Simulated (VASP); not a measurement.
# GaSiCN (an interface model) in VASP: further runs

The runs below take GaSiCN (an interface model) through relaxation of cell and atoms, electrostatic potential, with PBE.

Everything below comes from runs of VASP 6.6.1. Logs are shortened: lines on timing, memory, paths and dates and some standing lists are left out, and cuts for length are marked.

### 1 The crystal as given

The cell holds a interface, 32 atoms: a = 3.140 Å, b = 5.088 Å, c = 21.766 Å, α = 90.00°, β = 90.00°, γ = 90.00°.

### 2 Relaxation of cell and atoms, PBE

File INCAR:

```
PREC = Accurate ; ENCUT = 600
EDIFF = 1E-6 ; ISMEAR = 0
SIGMA = 0.05 ; LREAL = False
LASPH = True ; NELM = 100
ALGO = Normal ; ISIF = 3
LWAVE = False ; LCHARG = False
GGA = PE ; IBRION = 2
NSW = 40 ; EDIFFG = -0.02
LATTICE_CONSTRAINTS = .FALSE. .FALSE. .TRUE. ; KPAR = 8
```

File KPOINTS:

```
Automatic mesh
0
Gamma
  7 4 1
```

File POSCAR:

```
GaSiCN
1.0
    3.1404565028      0.0000000000      0.0000000000
    0.0000000000      5.0875395346      0.0000000000
    0.0000000000      0.0000000000     21.7661729353
Ga N Si C
8 8 8 8
Direct
    0.0000000000      0.0000000000      0.0864772138
    0.5000000000      0.0000000000      0.2161930346
    0.5000000000      0.5000000000      0.0432386069
    0.0000000000      0.5000000000      0.1729544277
    0.0000000000      0.0000000000      0.3459088554
    0.5000000000      0.0000000000      0.4756246762
    0.5000000000      0.5000000000      0.3026702485
    0.0000000000      0.5000000000      0.4323860692
    0.0000000000      0.6220000000      0.0864772138
    0.5000000000      0.6220000000      0.2161930346
    0.5000000000      0.1220000000      0.0432386069
    0.0000000000      0.1220000000      0.1729544277
    0.0000000000      0.6220000000      0.3459088554
    0.5000000000      0.6220000000      0.4756246762
    0.5000000000      0.1220000000      0.3026702485
    0.0000000000      0.1220000000      0.4323860692
    0.0000000000      0.0000000000      0.5990527359
    0.5000000000      0.0000000000      0.7193369151
    0.5000000000      0.5000000000      0.5589580095
    0.0000000000      0.5000000000      0.6792421887
    0.0000000000      0.0000000000      0.8396210944
    0.5000000000      0.0000000000      0.9599052736
    0.5000000000      0.5000000000      0.7995263679
    0.0000000000      0.5000000000      0.9198105472
    0.0000000000      0.6220000000      0.5990527359
    0.5000000000      0.6220000000      0.7193369151
    0.5000000000      0.1220000000      0.5589580095
    0.0000000000      0.1220000000      0.6792421887
    0.0000000000      0.6220000000      0.8396210944
    0.5000000000      0.6220000000      0.9599052736
    0.5000000000      0.1220000000      0.7995263679
    0.0000000000      0.1220000000      0.9198105472
```

Potentials or basis: VASP PAW PBE potentials, release 64 (Ga_d, N, Si, C).

Command:

```bash
$ cat potpaw_PBE.64/Ga_d/POTCAR potpaw_PBE.64/N/POTCAR potpaw_PBE.64/Si/POTCAR potpaw_PBE.64/C/POTCAR > POTCAR
$ mpirun -np 8 vasp_std > vasp.out
```

OUTCAR:

```text
PREC = Accurate
   ENCUT = 600
   EDIFF = 1E-6
   ISMEAR = 0
   LREAL = False
   LASPH = True
   NELM = 100
   ISIF = 3
   GGA = PE
   IBRION = 2
   NSW = 40
   EDIFFG = -0.02

 ion  position               nearest neighbor table
   1  0.000  0.000  0.086-   9 1.92  11 1.93  11 1.93  12 1.98
   2  0.500  0.000  0.216-  10 1.92  12 1.93  12 1.93  15 1.98
   3  0.500  0.500  0.043-  30 1.92  11 1.92   9 1.93   9 1.93
   4  0.000  0.500  0.173-  12 1.92  10 1.93  10 1.93   9 1.98
   5  0.000  0.000  0.346-  13 1.92  15 1.93  15 1.93  16 1.98
   6  0.500  0.000  0.476-  27 1.92  14 1.92  16 1.93  16 1.93
[... 8 lines left out ...]
  15  0.500  0.122  0.303-   7 1.92   5 1.93   5 1.93   2 1.98
  16  0.000  0.122  0.432-   8 1.92   6 1.93   6 1.93   5 1.98
  17  0.000  0.000  0.599-  28 1.85  27 1.90  27 1.90  25 1.92  18 3.05  18 3.05  20 3.09  20 3.09
                            19 3.11  19 3.11  19 3.11  19 3.11
  18  0.500  0.000  0.719-  31 1.85  28 1.90  28 1.90  26 1.92  17 3.05  17 3.05  21 3.05  21 3.05
                            23 3.09  23 3.09  20 3.11  20 3.11  20 3.11  20 3.11
  19  0.500  0.500  0.559-  25 1.90  25 1.90  14 1.92  27 1.92  20 3.05  20 3.05  17 3.11  17 3.11
                            17 3.11  17 3.11
  20  0.000  0.500  0.679-  25 1.85  26 1.90  26 1.90  28 1.92  19 3.05  19 3.05  23 3.05  23 3.05
                            17 3.09  17 3.09  18 3.11  18 3.11  18 3.11  18 3.11
  21  0.000  0.000  0.840-  32 1.85  31 1.90  31 1.90  29 1.92  22 3.05  22 3.05  18 3.05  18 3.05
                            24 3.09  24 3.09  23 3.11  23 3.11  23 3.11  23 3.11
  22  0.500  0.000  0.960-  32 1.90  32 1.90  11 1.92  30 1.92  21 3.05  21 3.05  24 3.11  24 3.11
                            24 3.11  24 3.11
  23  0.500  0.500  0.800-  26 1.85  29 1.90  29 1.90  31 1.92  20 3.05  20 3.05  24 3.05  24 3.05
                            18 3.09  18 3.09  21 3.11  21 3.11  21 3.11  21 3.11
  24  0.000  0.500  0.920-  29 1.85  30 1.90  30 1.90  32 1.92  23 3.05  23 3.05  21 3.09  21 3.09
                            22 3.11  22 3.11  22 3.11  22 3.11
  25  0.000  0.622  0.599-  20 1.85  19 1.90  19 1.90  17 1.92
  26  0.500  0.622  0.719-  23 1.85  20 1.90  20 1.90  18 1.92
  27  0.500  0.122  0.559-  17 1.90  17 1.90   6 1.92  19 1.92
  28  0.000  0.122  0.679-  17 1.85  18 1.90  18 1.90  20 1.92
  29  0.000  0.622  0.840-  24 1.85  23 1.90  23 1.90  21 1.92
  30  0.500  0.622  0.960-  24 1.90  24 1.90   3 1.92  22 1.92
  31  0.500  0.122  0.800-  18 1.85  21 1.90  21 1.90  23 1.92
  32  0.000  0.122  0.920-  21 1.85  22 1.90  22 1.90  24 1.92

  LATTYP: Found a simple orthorhombic cell.
 ALAT       =     3.1404565028
 B/A-ratio  =     1.6200000000
 C/A-ratio  =     6.9308945741

  Lattice vectors:

 A1 = (   3.1404565028,   0.0000000000,   0.0000000000)
 A2 = (   0.0000000000,   5.0875395346,   0.0000000000)
 A3 = (   0.0000000000,   0.0000000000,  21.7661729353)

Analysis of symmetry for initial positions (statically):
=====================================================================
 Subroutine PRICEL returns:
 Original cell was already a primitive cell.

 Routine SETGRP: Setting up the symmetry group for a
 simple orthorhombic supercell.

 Subroutine GETGRP returns: Found  4 space group operations
 (whereof  2 operations were pure point group operations)
 out of a pool of  8 trial point group operations.

The static configuration has the point symmetry C_1h.
 The point group associated with its full space group is C_2v.

Analysis of symmetry for dynamics (positions and initial velocities):
=====================================================================
 Subroutine PRICEL returns:
 Original cell was already a primitive cell.

 Routine SETGRP: Setting up the symmetry group for a
 simple orthorhombic supercell.

 Subroutine GETGRP returns: Found  4 space group operations
 (whereof  2 operations were pure point group operations)
 out of a pool of  8 trial point group operations.

The dynamic configuration has the point symmetry C_1h.
[... 44 lines left out ...]
  volume/ion in A,a.u.               =      10.87        73.34
  Fermi-wavevector in a.u.,A,eV,Ry     =   1.379331  2.606557 25.885806  1.902553
  Thomas-Fermi vector in A             =   2.504310
   LORBIT       =      0    0 simple, 1 ext, 2 COOP (PROOUT), +10 PAW based schemes
   GGA     = PE    functional components
   LHFCALC =     F    Hartree Fock is set to
   AEXX    =    0.0000 exact exchange contribution
   IVDW    =     0    specifies the selected vdW correction
   LEPSILON=     F    determine dielectric tensor
   LRPA    =     F    only Hartree local field effects (RPA)
 conjugate gradient relaxation of ions
 non-spin polarized calculation
 Gauss-broadening in eV      SIGMA  =   0.05
  energy-cutoff  :      600.00
  volume of cell :      347.76
 maximum number of plane-waves:     11664
 NGX is ok and might be reduce to    28
   NGX = 13   NGY = 21   NGZ = 87

--------------------------------------- Ionic step        1  -------------------------------------------

 number of electron     208.0000025 magnetization

 Free energy of the ion-electron system (eV)
  ---------------------------------------------------
  ext. energy  EPLUGINS =         0.00000000
  ---------------------------------------------------
  free energy    TOTEN  =      -216.89584570 eV

  energy without entropy =     -216.89584570  energy(sigma->0) =     -216.89584570

------------------------ aborting loop because EDIFF is reached ----------------------------------------

  FORCE on cell =-STRESS in cart. coord.  units (eV):
  Direction    XX          YY          ZZ          XY          YZ          ZX
  --------------------------------------------------------------------------------------
  -------------------------------------------------------------------------------------
  Total        5.7832628     13.4124362      9.0398207      0.0000000      0.0000000      0.0000000
  in kB       26.6440876     61.7924758     41.6473856      0.0000000      0.0000000      0.0000000
  external PRESSURE =      43.3613164 kB  Pullay stress =       0.0000000 kB
[... 179 lines left out ...]
  FREE ENERGIE OF THE ION-ELECTRON SYSTEM (eV)
  ---------------------------------------------------
  free  energy   TOTEN  =      -217.3938059928 eV

  energy  without entropy=     -217.3938059928  energy(sigma->0) =     -217.39380599

[... ionic steps 4 to 26 ...]

--------------------------------------- Ionic step       27  -------------------------------------------

 number of electron     208.0000023 magnetization

------------------------ aborting loop because EDIFF is reached ----------------------------------------
[... 127 lines left out ...]
--------------------------------------- Ionic step       29  -------------------------------------------

 number of electron     208.0000024 magnetization

 Free energy of the ion-electron system (eV)
  ---------------------------------------------------
  ext. energy  EPLUGINS =         0.00000000
  ---------------------------------------------------
  free energy    TOTEN  =      -217.56480235 eV

  energy without entropy =     -217.56480235  energy(sigma->0) =     -217.56480235

 E-fermi :   7.1530     XC(G=0): -11.4880

 val. band max:        6.9337893052   @ k =   0.0000   0.0000   0.0000
 cond. band min:       8.9601027920   @ k =   0.0000   0.0000   0.0000
 fundamental gap:      2.0263134868
 Fermi energy:         7.1530266684

 k-point     1 :       0.0000    0.0000    0.0000
  band No.  band energies     occupation
      1      -9.7258      2.00000
      2      -9.5587      2.00000
      3      -9.2979      2.00000
      4      -9.0241      2.00000
      5      -8.8044      2.00000
      6      -8.7688      2.00000
[... 1417 lines left out ...]
    115      11.5146      0.00000
    116      11.5146      0.00000
 [bands above 116 left out]

------------------------ aborting loop because EDIFF is reached ----------------------------------------

  FORCE on cell =-STRESS in cart. coord.  units (eV):
  Direction    XX          YY          ZZ          XY          YZ          ZX
  --------------------------------------------------------------------------------------
  -------------------------------------------------------------------------------------
  Total        1.9946878     11.2169126      0.0034349      0.0000000      0.0000000      0.0000000
  in kB        9.1072232     51.2134923      0.0156831      0.0000000      0.0000000      0.0000000
  external PRESSURE =      20.1121329 kB  Pullay stress =       0.0000000 kB
[... 47 lines left out ...]
  FREE ENERGIE OF THE ION-ELECTRON SYSTEM (eV)
  ---------------------------------------------------
  free  energy   TOTEN  =      -217.5648023460 eV

  energy  without entropy=     -217.5648023460  energy(sigma->0) =     -217.56480235

 reached required accuracy - stopping structural energy minimisation
```

Wall time 38 min (8 MPI ranks of Intel Xeon Platinum 8559C (Emerald Rapids), shared host); peak memory 0.86 GiB.

What came out:

| Item | Value |
| --- | --- |
| Free energy | -217.5648 eV |
| Relaxed volume | 10.97 Å³/atom |
| Relaxed cell | a = 3.140 Å, b = 5.088 Å, c = 21.963 Å, α = 90.00°, β = 90.00°, γ = 90.00° |
| Space group after relaxing (to 0.05 Å) | Pmc2_1 (No. 26) |
| Energy gained by relaxing | 20.9 meV/atom |
| Ionic steps | 29 |
| Pressure after relaxing | 2.0 GPa |
| Largest force after relaxing | 0.019 eV/Å |
| Band gap on the k mesh | 2.03 eV, direct |

Forces on the atoms (eV/Å):
```
Ga   0.000 -0.001 -0.004
Ga   0.000 -0.011  0.009
Ga   0.000 -0.006 -0.018
Ga   0.000  0.000  0.003
Ga   0.000  0.000 -0.003
Ga   0.000 -0.006  0.018
Ga   0.000 -0.011 -0.009
Ga   0.000 -0.001  0.004
N    0.000  0.000  0.002
N    0.000 -0.006 -0.005
N    0.000 -0.005 -0.004
N    0.000  0.003  0.003
N    0.000  0.003 -0.003
N    0.000 -0.005  0.004
N    0.000 -0.006  0.005
N    0.000  0.000 -0.002
Si   0.000  0.007  0.006
Si   0.000 -0.003 -0.005
Si   0.000  0.005  0.014
Si   0.000  0.003  0.008
Si   0.000  0.003 -0.008
Si   0.000  0.005 -0.014
Si   0.000 -0.003  0.005
Si   0.000  0.007 -0.006
C    0.000  0.003 -0.007
C    0.000 -0.001  0.007
C    0.000  0.014 -0.001
C    0.000 -0.003 -0.002
C    0.000 -0.003  0.002
C    0.000  0.014  0.001
C    0.000 -0.001 -0.007
C    0.000  0.003  0.007
```

Stress tensor (GPa, compression positive):
```
0.91 0.00 0.00
0.00 5.12 0.00
0.00 0.00 0.00
```

The path:
```csv
step,energy change (eV),largest force (eV/Å),pressure (GPa),volume (Å³)
1,0.0000,1.9440,4.34,347.76
2,-0.3903,1.1077,1.36,352.50
3,-0.4980,0.6989,2.10,350.98
4,-0.5903,0.4696,2.14,350.77
5,-0.5924,0.4101,2.12,350.79
6,-0.6197,0.1821,1.81,351.34
7,-0.6207,0.1996,1.70,351.46
8,-0.6350,0.1381,1.76,351.40
9,-0.6361,0.1756,1.76,351.38
10,-0.6426,0.0999,2.08,350.80
11,-0.6427,0.1103,2.13,350.75
12,-0.6465,0.0646,2.05,350.83
13,-0.6470,0.1025,2.04,350.87
14,-0.6503,0.0788,1.95,351.01
15,-0.6518,0.1379,1.88,351.15
16,-0.6552,0.0919,1.92,351.10
17,-0.6596,0.0666,1.94,351.03
18,-0.6607,0.1765,2.03,350.87
19,-0.6615,0.1152,1.98,350.93
20,-0.6638,0.0843,2.00,350.93
21,-0.6654,0.0821,1.99,350.92
22,-0.6667,0.0423,1.99,350.95
23,-0.6671,0.0440,1.97,350.98
24,-0.6678,0.0284,2.00,350.95
25,-0.6683,0.0298,2.03,350.90
26,-0.6683,0.0417,2.05,350.88
27,-0.6687,0.0203,2.01,350.92
28,-0.6688,0.0266,2.00,350.93
29,-0.6690,0.0193,2.01,350.91
```

Final structure:
```cif
data_structure
_symmetry_space_group_name_H-M 'P 1'
_symmetry_Int_Tables_number 1
_cell_length_a 3.1405
_cell_length_b 5.0875
_cell_length_c 21.9634
_cell_angle_alpha 90.000
_cell_angle_beta 90.000
_cell_angle_gamma 90.000
_cell_volume 350.91
loop_
_atom_site_label
_atom_site_type_symbol
_atom_site_fract_x
_atom_site_fract_y
_atom_site_fract_z
_atom_site_occupancy
Ga1 Ga 0.00000 0.98776 0.08675 1
Ga2 Ga 0.50000 0.98865 0.21592 1
Ga3 Ga 0.50000 0.49813 0.04342 1
Ga4 Ga 0.00000 0.48926 0.17387 1
Ga5 Ga 0.00000 0.98926 0.34499 1
Ga6 Ga 0.50000 0.99813 0.47545 1
Ga7 Ga 0.50000 0.48865 0.30295 1
Ga8 Ga 0.00000 0.48776 0.43211 1
N1 N 0.00000 0.60664 0.09004 1
N2 N 0.50000 0.60741 0.21847 1
N3 N 0.50000 0.10760 0.04057 1
N4 N 0.00000 0.10748 0.17112 1
N5 N 0.00000 0.60748 0.34774 1
N6 N 0.50000 0.60760 0.47830 1
N7 N 0.50000 0.10741 0.30039 1
N8 N 0.00000 0.10664 0.42882 1
Si1 Si 0.00000 0.01224 0.59837 1
Si2 Si 0.50000 0.01151 0.71960 1
Si3 Si 0.50000 0.50539 0.55711 1
Si4 Si 0.00000 0.51071 0.67780 1
Si5 Si 0.00000 0.01071 0.84106 1
Si6 Si 0.50000 0.00539 0.96176 1
Si7 Si 0.50000 0.51151 0.79926 1
Si8 Si 0.00000 0.51224 0.92049 1
C1 C 0.00000 0.63601 0.59556 1
C2 C 0.50000 0.63515 0.71767 1
C3 C 0.50000 0.13720 0.56031 1
C4 C 0.00000 0.13483 0.67992 1
C5 C 0.00000 0.63483 0.83895 1
C6 C 0.50000 0.63720 0.95856 1
C7 C 0.50000 0.13515 0.80120 1
C8 C 0.00000 0.13601 0.92330 1
```

### 3 Electrostatic potential, PBE

This run uses another cell than the first one, of 10.97 Å³/atom, 1.009 times its volume.

File INCAR:

```
  PREC = Accurate
  ENCUT = 520
  EDIFF = 1E-6
  ISMEAR = 0
  SIGMA = 0.05
  LREAL = F
  LASPH = T
  NELM = 100
  ALGO = Normal
  ISIF = 2
  LWAVE = F
  LCHARG = T
  GGA = PE
  LVHAR = T
  KPAR = 8
```

KPOINTS is that of step 2.

File POSCAR:

```
GaSiCN                                  
1.0
    3.1404565028      0.0000000000      0.0000000000
    0.0000000000      5.0875395346      0.0000000000
    0.0000000000      0.0000000000     21.9633684594
  Ga              N               Si              C             
     8     8     8     8
Direct
     0.0000000000000000    0.9877646424247806    0.0867499017934482
     0.5000000000000000    0.9886531392301996    0.2159154225043977
     0.5000000000000000    0.4981302987542311    0.0434158049654038
     0.0000000000000000    0.4892637619131970    0.1738717562116404
     0.0000000000000000    0.9892637619131968    0.3449915268883559
     0.5000000000000000    0.9981302987542310    0.4754474781345925
     0.5000000000000000    0.4886531392301998    0.3029478605956056
     0.0000000000000000    0.4877646424247810    0.4321133812065535
     0.0000000000000000    0.6066405036912557    0.0900442390796303
     0.5000000000000000    0.6074111500136569    0.2184732058932841
     0.5000000000000000    0.1075980623062065    0.0405676992369191
     0.0000000000000000    0.1074825107128506    0.1711192908899700
     0.0000000000000000    0.6074825107128511    0.3477439922100266
     0.5000000000000000    0.6075980623062065    0.4782955838630773
     0.5000000000000000    0.1074111500136571    0.3003900772067195
     0.0000000000000000    0.1066405036912558    0.4288190439203714
     0.0000000000000000    0.0122402536868825    0.5983691981318751
     0.5000000000000000    0.0115093164916379    0.7196017976443292
     0.5000000000000000    0.5053946289739776    0.5571073689914862
     0.0000000000000000    0.5107115005440617    0.6777988423802653
     0.0000000000000000    0.0107115005440617    0.8410644407197382
     0.5000000000000000    0.0053946289739777    0.9617559141085174
     0.5000000000000000    0.5115093164916379    0.7992614853556725
     0.0000000000000000    0.5122402536868828    0.9204940849681285
     0.0000000000000000    0.6360124648761595    0.5955593095276968
     0.5000000000000000    0.6351513474683009    0.7176665289024404
     0.5000000000000000    0.1372020770288072    0.5603062015741941
     0.0000000000000000    0.1348343418837939    0.6799166972497246
     0.0000000000000000    0.6348343418837936    0.8389465858502789
     0.5000000000000000    0.6372020770288073    0.9585570815258094
     0.5000000000000000    0.1351513474683008    0.8011967540975613
     0.0000000000000000    0.1360124648761591    0.9233039735723068
```

Potentials or basis: VASP PAW PBE potentials, release 64 (Ga_d, N, Si, C).

Command:

```bash
$ cat potpaw_PBE.64/Ga_d/POTCAR potpaw_PBE.64/N/POTCAR potpaw_PBE.64/Si/POTCAR potpaw_PBE.64/C/POTCAR > POTCAR
$ mpirun -np 8 vasp_std > vasp.out
```

Wall time 2.2 min (8 MPI ranks of Intel Xeon Platinum 8559C (Emerald Rapids), shared host); peak memory 0.63 GiB.

It converged, with:

```yaml
Free_energy: -217.5461 eV
Pressure: 2.2 GPa
Largest_force: 0.019 eV/Å
Band_gap_on_the_k_mesh: 2.03 eV, direct
```

Forces on the atoms (eV/Å):
```
Ga   0.000 -0.001 -0.004
Ga   0.000 -0.011  0.009
Ga   0.000 -0.006 -0.018
Ga   0.000 -0.001  0.004
Ga   0.000 -0.001 -0.004
Ga   0.000 -0.006  0.018
Ga   0.000 -0.011 -0.009
Ga   0.000 -0.001  0.004
N    0.000  0.000  0.002
N    0.000 -0.006 -0.005
N    0.000 -0.005 -0.004
N    0.000  0.003  0.003
N    0.000  0.003 -0.003
N    0.000 -0.005  0.004
N    0.000 -0.006  0.005
N    0.000  0.000 -0.002
Si   0.000  0.006  0.006
Si   0.000 -0.003 -0.005
Si   0.000  0.005  0.012
Si   0.000  0.003  0.008
Si   0.000  0.003 -0.008
Si   0.000  0.005 -0.012
Si   0.000 -0.003  0.005
Si   0.000  0.006 -0.006
C    0.000  0.003 -0.007
C    0.000 -0.001  0.007
C    0.000  0.014 -0.001
C    0.000 -0.003 -0.002
C    0.000 -0.003  0.002
C    0.000  0.014  0.001
C    0.000 -0.001 -0.007
C    0.000  0.003  0.007
```

Stress tensor (GPa, compression positive):
```
1.05 0.00 0.00
0.00 5.27 0.00
0.00 0.00 0.14
```

Levels at points of the mesh, in eV from the valence-band top:
| k point | band 100 | band 101 | band 102 | band 103 | band 104 | band 105 | band 106 | band 107 | band 108 | band 109 |
| --- | --- | --- | --- | --- | --- | --- | --- | --- | --- | --- |
| (0.00, 0.00, 0.00) | -0.32 | -0.28 | -0.27 | -0.03 | 0.00 | 2.03 | 2.81 | 3.22 | 3.38 | 3.78 |
| (0.00, 0.50, 0.00) | -1.17 | -0.81 | -0.81 | -0.68 | -0.68 | 3.27 | 3.27 | 3.68 | 3.68 | 3.83 |

Expect the measured gap to be larger: semilocal functionals such as PBE lack the derivative discontinuity.
